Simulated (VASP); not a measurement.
OSZICAR of a VASP run on Ba:

### OSZICAR
```
       N       E                     dE             d eps       ncg     rms          rms(c)
DAV:   1     0.297611333268E+03    0.29761E+03   -0.12408E+04  2080   0.859E+02
DAV:   2     0.231292777469E+02   -0.27448E+03   -0.27293E+03  2776   0.229E+02
DAV:   3    -0.601089135941E+01   -0.29140E+02   -0.28900E+02  3120   0.743E+01
DAV:   4    -0.707054378784E+01   -0.10597E+01   -0.10500E+01  2928   0.131E+01
DAV:   5    -0.710133216181E+01   -0.30788E-01   -0.30597E-01  2880   0.198E+00    0.378E+00
DAV:   6    -0.612542490928E+01    0.97591E+00   -0.67075E+00  2608   0.634E+00    0.200E+00
DAV:   7    -0.606945368085E+01    0.55971E-01   -0.50915E-01  2608   0.205E+00    0.103E+00
DAV:   8    -0.605418653857E+01    0.15267E-01   -0.25502E-01  2616   0.138E+00    0.351E-01
DAV:   9    -0.605042374933E+01    0.37628E-02   -0.70497E-02  2816   0.516E-01    0.169E-01
DAV:  10    -0.605106551720E+01   -0.64177E-03   -0.75384E-03  2752   0.273E-01    0.885E-02
DAV:  11    -0.605166500832E+01   -0.59949E-03   -0.34944E-03  2592   0.188E-01    0.349E-02
DAV:  12    -0.605166935195E+01   -0.43436E-05   -0.81211E-04  2624   0.777E-02    0.251E-02
DAV:  13    -0.605174758523E+01   -0.78233E-04   -0.17255E-04  2576   0.567E-02    0.827E-03
DAV:  14    -0.605175297098E+01   -0.53857E-05   -0.11314E-05  2608   0.132E-02    0.587E-03
DAV:  15    -0.605175835720E+01   -0.53862E-05   -0.11409E-05  2272   0.119E-02    0.135E-03
DAV:  16    -0.605175876407E+01   -0.40687E-06   -0.87153E-07  1968   0.319E-03
   1 F= -.60517588E+01 E0= -.60484141E+01  d E =-.668930E-02
```

**Question.** Which electronic solver shows in the log?

**Answer.** It is blocked Davidson (ALGO = Normal, or the opening steps of other solvers). The INCAR had ALGO = Normal.

**Question.** Can the final energy be trusted as converged?

**Answer.** The electronic loop converged, which says nothing of convergence with cutoff, k-mesh or vacuum. It stopped with EDIFF = 1E-6, NELM = 100 (revPBE GGA, plane waves, VASP's PBE PAW potentials (set 64)).  The cell holds only 6 Å of vacuum, which is narrow for a sheet, and values per volume refer to the whole cell.

The cell is a sheet with vacuum, built from a generated structure.
